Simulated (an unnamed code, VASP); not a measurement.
Two plane-wave programs on HfTeS

```xyz
3
Lattice="3.8663 0.0000 0.0000 -1.9331 3.1888 0.0000 0.0000 0.0000 32.0000" Properties=species:S:1:pos:R:3 pbc="T T T"
Hf    0.0000   -0.0227   16.2033
S     0.0000    2.1376   17.5685
Te    0.0000    2.1369   14.2282
```

Change from the starting cell: strain along x +0.050, atoms relaxed.

Alike in both runs: functional PBE; dispersion D3(BJ); k mesh 12 × 12 × 1; occupations gaussian, width 0.01 eV; no spin polarisation.

The unnamed code relaxed the structure, and its values are those at the end. VASP's run is a single point on that final structure, the one shown.

|  | VASP | unnamed code |
| --- | --- | --- |
| version | VASP 6.6.1 | unnamed code |
| potentials or method | VASP PAW PBE potentials, release 64 (Hf_pv, S, Te) | scalar-relativistic, plane waves, PAW |
| plane-wave cutoff (eV) | 520 | 420 |
| valence electrons in the cell | 22 | 48 |

The unnamed code gave:

| Quantity | Value |
| --- | --- |
| gap on the k mesh at the Fermi level (eV) | 0.12 |
| least direct gap on the mesh (eV) | 0.68 |
| rms of the force components (eV/Å) | 0.005 |

Q: Estimate VASP's values.

A: gap on the k mesh at the Fermi level (eV): 0.12; least direct gap on the mesh (eV): 0.68; rms of the force components (eV/Å): 0.020.

With one functional, cell and mesh, what is left measures potentials, basis and numerics. The two sets of potentials don't hold the same shells in valence. The unnamed code warned: «stress_scf_threshold_loose».

Caveats: spin-orbit coupling is left out, which moves the levels of the heavy elements.
